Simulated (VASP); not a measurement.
These are PBE GGA, VASP's PBE PAW potentials (set 64) (plane waves; VASP) values and carry that method's errors.

A VASP calculation is set up with these files.

### POSCAR
```
Sr
1
    0.0000000000     3.0294630000     2.9769900000
    3.1173090000     0.0000000000     2.9769900000
    3.1173090000     3.0294630000     0.0000000000
Sr
1
Direct
  0.0000000000   0.0000000000   0.0000000000
```

KPOINTS:
```
Automatic mesh
0
Gamma
9 9 9
0 0 0
```

**INCAR**
```
SYSTEM = Sr
PREC = Accurate
ENCUT = 400
EDIFF = 1E-6
NELM = 100
ALGO = Normal
LREAL = .FALSE.
LASPH = .TRUE.
ISMEAR = 1
SIGMA = 0.1
GGA = PE
LMAXMIX = 4
LWAVE = .FALSE.
LCHARG = .FALSE.
ISIF = 2
ISYM = 0
```

POTCAR, in this order: Sr_sv (PBE.64 set). Program: vasp_std.

The resulting files:

OSZICAR:
```
       N       E                     dE             d eps       ncg     rms          rms(c)
DAV:   1     0.311157263728E+02    0.31116E+02   -0.43113E+03  6602   0.784E+02
DAV:   2    -0.322557856215E+00   -0.31438E+02   -0.31109E+02  7350   0.148E+02
DAV:   3    -0.158824928899E+01   -0.12657E+01   -0.12512E+01  9984   0.242E+01
DAV:   4    -0.162889610837E+01   -0.40647E-01   -0.40618E-01  9348   0.393E+00
DAV:   5    -0.162972161402E+01   -0.82551E-03   -0.82527E-03 10683   0.358E-01    0.109E+01
DAV:   6    -0.163045842606E+01   -0.73681E-03   -0.64004E-03  8185   0.107E+00    0.617E+00
DAV:   7    -0.163112143756E+01   -0.66301E-03   -0.11161E-02  7490   0.139E+00    0.285E-01
DAV:   8    -0.163112398712E+01   -0.25496E-05   -0.18636E-03 10313   0.255E-01    0.123E-01
DAV:   9    -0.163114254721E+01   -0.18560E-04   -0.22140E-05  8641   0.526E-02    0.353E-02
DAV:  10    -0.163115920664E+01   -0.16659E-04   -0.10155E-05  7869   0.317E-02    0.390E-02
DAV:  11    -0.163115860252E+01    0.60413E-06   -0.56258E-07  4976   0.795E-03
   1 F= -.16311586E+01 E0= -.16311492E+01  d E =-.280866E-04
```

File OUTCAR:
```
------------------------ aborting loop because EDIFF is reached ----------------------------------------
  FORCE on cell =-STRESS in cart. coord.  units (eV):
  Direction    XX          YY          ZZ          XY          YZ          ZX
  --------------------------------------------------------------------------------------
  Total       -0.1706774     -0.1174430     -0.0929746      0.0000078     -0.0000302     -0.0000421
  in kB       -4.8633292     -3.3464552     -2.6492438      0.0002226     -0.0008591     -0.0011984
  external PRESSURE =      -3.6196761 kB  Pullay stress =       0.0000000 kB
  volume of cell :       56.23
      direct lattice vectors                 reciprocal lattice vectors
     0.000000000  3.029463000  2.976990000    -0.160394751  0.165045752  0.167954881
     3.117309000  0.000000000  2.976990000     0.160394751 -0.165045752  0.167954881
     3.117309000  3.029463000  0.000000000     0.160394751  0.165045752 -0.167954881
 POSITION                                       TOTAL-FORCE (eV/Angst)
 -----------------------------------------------------------------------------------
      0.00000      0.00000      0.00000        -0.000000      0.000000     -0.000000
 -----------------------------------------------------------------------------------
    total drift:                               -0.000000      0.000000     -0.000000
  FREE ENERGIE OF THE ION-ELECTRON SYSTEM (eV)
  ---------------------------------------------------
  free  energy   TOTEN  =        -1.6311586025 eV

  energy  without entropy=       -1.6311305159  energy(sigma->0) =       -1.63114924
```
(Selected blocks of OUTCAR.)

The crystal is fcc Sr with its cell strained to face-centred orthorhombic (Fmmm). The cell was not relaxed at this level, and its one atom sits on its ideal site. The run is one of a series of settings (ISYM = 0 against the base run), some of them coarse on purpose.
